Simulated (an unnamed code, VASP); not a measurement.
# Cross-check of KF between VASP and the unnamed code, part 2 of 2

Aim: how closely do two programs agree when they are given the same cell, functional and k mesh? The cell is generated by rule, not measured, and may not be a known phase. Of the first pair: The two relaxations start from unlike cells of this crystal (the structure described is the unnamed code's start), so only their ends are compared.

VASP 6.6.1 and the unnamed code.

So far: Set-up; the unnamed code: relaxation of cell and atoms, PBE; VASP: relaxation of cell and atoms, PBE; Differences.

### Step 5. VASP: zone-centre phonons, PBE

Level of this step: PBE; plane waves and PAW (K_sv, F); invented cell (VASP).

Second derivatives magnify differences that forces hide, and they need a tight electronic threshold.

File INCAR:

```
SYSTEM = KF
PREC = Accurate
ENCUT = 600
EDIFF = 1E-08
NELM = 120
ISMEAR = 0
SIGMA = 0.01
LREAL = .FALSE.
ALGO = Normal
GGA = PE
NBANDS = 22
LORBIT = 11
LWAVE = .FALSE.
LCHARG = .FALSE.
ISIF = 2
IBRION = 8
LASPH = .TRUE.
GGA_COMPAT = .FALSE.
EFERMI = MIDGAP
KPAR = 2
```

File POSCAR:

```
KF
1.0
    4.5488216422     -0.0000030408      0.0000000000
   -2.2744081877      3.9393966199      0.0000000000
    0.0000000000      0.0000000000      5.3731241609
K F
2 2
Direct
    0.3333333333      0.6666666667      0.2500000000
    0.6666666667      0.3333333333      0.7500000000
    0.6666666667      0.3333333333      0.2500000000
    0.3333333333      0.6666666667      0.7500000000
```

File KPOINTS:

```
Automatic mesh
0
Gamma
6 6 4
0 0 0
```

The projector-augmented-wave data sets are K_sv and F (PBE family, release 64).

The run is started by

```console
$ mpirun -np 2 vasp_std
```

Numbers of over 12 decimals in the logs are rounded to 6 here.

What it wrote:

```text
[... set-up lines as in an earlier step ...]
 entering main loop
       N       E                     dE             d eps       ncg     rms          rms(c)
DAV:   1     0.290622443205E+03    0.29062E+03   -0.17171E+04   924   0.149E+03
DAV:   2     0.534724487685E+00   -0.29009E+03   -0.27658E+03  1196   0.398E+02
DAV:   3    -0.178006143791E+02   -0.18335E+02   -0.18254E+02  1212   0.915E+01
DAV:   4    -0.194739860320E+02   -0.16734E+01   -0.16713E+01  1630   0.160E+01
[...]
DAV:  16    -0.164602400789E+02    0.23123E-07   -0.19557E-07  1140   0.252E-03    0.204E-04
DAV:  17    -0.164602400920E+02   -0.13148E-07   -0.17604E-08  1084   0.518E-04    0.173E-04
DAV:  18    -0.164602400876E+02    0.44470E-08   -0.84088E-10   774   0.171E-04
   1 F= -.16460240E+02 E0= -.16460240E+02  d E =0.000000E+00
 Linear response reoptimize wavefunctions to high precision
DAV:   1    -0.164602400737E+02    0.13866E-07   -0.96834E-10   836   0.180E-04
DAV:   2    -0.164602400738E+02   -0.63665E-10   -0.11199E-10   744   0.772E-05
 Linear response DOF=           4
 Linear response progress:
[...]
RMM:  12    -0.540105767517E+00   -0.74780E-07   -0.11673E-07  6422   0.157E-04    0.646E-06
RMM:  13    -0.540105739934E+00    0.27583E-07   -0.66597E-08  6668   0.121E-04    0.594E-06
RMM:  14    -0.540105743080E+00   -0.31461E-08   -0.45032E-08  6499   0.105E-04    0.411E-06
 first order change of Fermi-energy  -0.23663E-05
 force on displaced ion       3 direction 1 :  -1.986   0.000   0.000
 Linear response progress:
  Degree of freedom:   4/  4
       N       E                     dE             d eps       ncg     rms          rms(c)
RMM:   1    -0.541706943930E+00   -0.54171E+00    0.65175E-01  1916   0.349E+00
RMM:   2    -0.541278528817E+00    0.42842E-03   -0.59657E-03  1580   0.431E-01    0.784E-02
RMM:   3    -0.542634732678E+00   -0.13562E-02   -0.11173E-03  1889   0.148E-01    0.457E-02
RMM:   4    -0.544352721955E+00   -0.17180E-02   -0.45376E-04  1822   0.105E-01    0.120E-02
[...]
RMM:  14    -0.544351496716E+00   -0.14515E-07   -0.17886E-08  2393   0.123E-04    0.749E-06
RMM:  15    -0.544351507064E+00   -0.10348E-07   -0.81455E-09  2331   0.115E-04    0.780E-07
RMM:  16    -0.544351505961E+00    0.11035E-08   -0.21862E-08  2222   0.111E-04    0.119E-06
 first order change of Fermi-energy   0.31410E-03
 force on displaced ion       3 direction 3 :  -0.000   0.000  -1.984
 Linear response finished
```

OUTCAR, selected parts (step 5):

```text
  Total       -0.0084826     -0.0084826     -0.0010175      0.0000000     -0.0000000      0.0000000
  in kB       -0.1411505     -0.1411505     -0.0169317      0.0000000     -0.0000000      0.0000000
  external PRESSURE =      -0.0997443 kB  Pullay stress =       0.0000000 kB

 POSITION                                       TOTAL-FORCE (eV/Angst)
 -----------------------------------------------------------------------------------
      0.00000      2.62626      1.34328         0.000000     -0.000000      0.000000
      2.27441      1.31313      4.02984        -0.000000     -0.000000      0.000000
      2.27441      1.31313      1.34328        -0.000000      0.000000      0.000000
      0.00000      2.62626      4.02984         0.000000     -0.000000      0.000000
 -----------------------------------------------------------------------------------
    total drift:                               -0.000000      0.000000     -0.000000

[... 1 part as in an earlier step ...]

[... 1 further part left out ...]
```

Energies printed during the response cycles are not total energies of the cell.

### Step 6. The unnamed code: zone-centre phonons, PBE

The same cell, functional and mesh now go to the unnamed code, which takes its cutoff from its data sets.

The cell is taken from a series of runs on this material, whose earlier steps may have relaxed, scaled, displaced or heated it; both programs get it as it stands.

File input.yaml:

```yaml
crystal:
  lattice:
    - [4.5488216422, -3.0408e-06, 0.0]
    - [-2.2744081877, 3.9393966199, 0.0]
    - [0.0, 0.0, 5.3731241609]
  atoms:
    - { symbol: K, position: [0.3333333333, 0.6666666667, 0.25] }
    - { symbol: K, position: [0.6666666667, 0.3333333333, 0.75] }
    - { symbol: F, position: [0.6666666667, 0.3333333333, 0.25] }
    - { symbol: F, position: [0.3333333333, 0.6666666667, 0.75] }
kpoints:
  mp_grid: { grid: [6, 6, 4] }
hamiltonian:
  xc: pbe
scf:
  occupations: { method: fixed }
output:
  eigenvalues: true
phonons:
  method: dfpt
  qmesh: [2, 2, 2]
  temperatures: { t_max: 1000, t_step: 50 }
  qpath:
    path:
      - [[0.0, 0.0, 0.0], [0.5, 0.0, 0.0], [0.33333333, 0.33333333, 0.0], [0.0, 0.0, 0.0], [0.0, 0.0, 0.5], [0.5, 0.0, 0.5], [0.33333333, 0.33333333, 0.5], [0.0, 0.0, 0.5]]
      - [[0.5, 0.0, 0.5], [0.5, 0.0, 0.0]]
      - [[0.33333333, 0.33333333, 0.5], [0.33333333, 0.33333333, 0.0]]
    npoints: 10
  non_analytic_term:
    high_frequency_dielectric_tensor: [[1.7698, 0.0, 0.0], [0.0, 1.7698, 0.0], [0.0, 0.0, 1.8075]]
    born_effective_charges:
      - { species: K, tensor: [[1.0602, 0.0, 0.0], [0.0, 1.0602, 0.0], [0.0, 0.0, 1.15]] }
      - { species: K, tensor: [[1.0602, 0.0, 0.0], [0.0, 1.0602, 0.0], [0.0, 0.0, 1.15]] }
      - { species: F, tensor: [[-1.0602, 0.0, 0.0], [0.0, -1.0602, 0.0], [0.0, 0.0, -1.15]] }
      - { species: F, tensor: [[-1.0602, 0.0, 0.0], [0.0, -1.0602, 0.0], [0.0, 0.0, -1.15]] }
    source: "zone-centre run at this cell"
```

The run is started by

```console
$ dft run input.yaml --threads 4 --pin off --max-ram 7168MiB --backend cpu --events-out ev --progress --plain --runs-dir out
```

What it wrote:

```text
[...]
largest difference from the sums on the solved wave vectors: F 7.28e-2 eV, S 1.05e-4 and C_V 3.21e-5 eV/K
  zero-point energy: 0.114111 eV/cell   skipped modes (ω ≤ 0): 3   left out of the sums: 8.14e-5 of the cell's modes: C_V's classical limit lies that fraction below 3 k_B per atom; for a crystal, a wire or a layer, F and S can be off by more, and a phonons.interpolated_qmesh denser along its periods is the remedy for the sampling
[key lines of the parts left out:]
SCF converged after 9 iterations
Free energy (F): -4697.464681 eV
Fermi energy:    -0.051894 eV
```

It took 47 s on 4 threads of Arm Neoverse V1, shared host; peak memory 0.65 GiB.

### Step 7. Side by side

What differs besides the data sets and the points named for the pairs above, as far as they apply: fixed occupations in the unnamed code, narrow Gaussian smearing in VASP; VASP's run holds the zone centre alone. Total energies have different zeros and are not compared.

Zone-centre modes by rising frequency (cm⁻¹; imaginary ones negative):

| program | modes |
| --- | --- |
| unnamed code | 0.0, 0.0, 0.0, 91.3, 91.3, 154.6, 171.9, 192.8, 192.8, 194.6, 194.7, 194.7 |
| VASP | -0.6, -0.4, -0.4, 92.2, 92.2, 154.2, 174.8, 196.9, 197.5, 197.5, 198.8, 198.8 |

The two lists differ in the order or number of single and degenerate modes, so they aren't paired one by one; the r.m.s. figure in the results sets the two lists side by side in order.

### Step 8. Outcome

```
difference in volume (relaxation of cell and atoms, PBE)                                                          : -0.087 %
r.m.s. difference of the optical zone-centre modes, each program's sorted by frequency (zone-centre phonons, PBE) : 3.2 cm⁻¹
```

What this shows: The difference in volume is -0.087 % (relaxation of cell and atoms, PBE), within the 1.2 % picked in this series as the mark of a large difference, as far as the stopping tolerances let one tell. 1 further pair of this series is not shown here. Such differences can come from data sets, numerical settings and the points named under the comparisons, not from the functional's error against experiment.

[Lines on the potential files, build, host, timing and source positions are cut from VASP's logs without a mark.]

[Logs are printed without paths, hosts, clocks, repeated set-up lines and the standing remarks that a program may print on its own settings, such as how far it seeks lower states.]

[Hosts, paths, dates, database ids (printed as entryN), source tags and the programs' standing remarks are cut or masked in the printed files.]

[VASP runs that did not converge can be left out without a line of their own.]
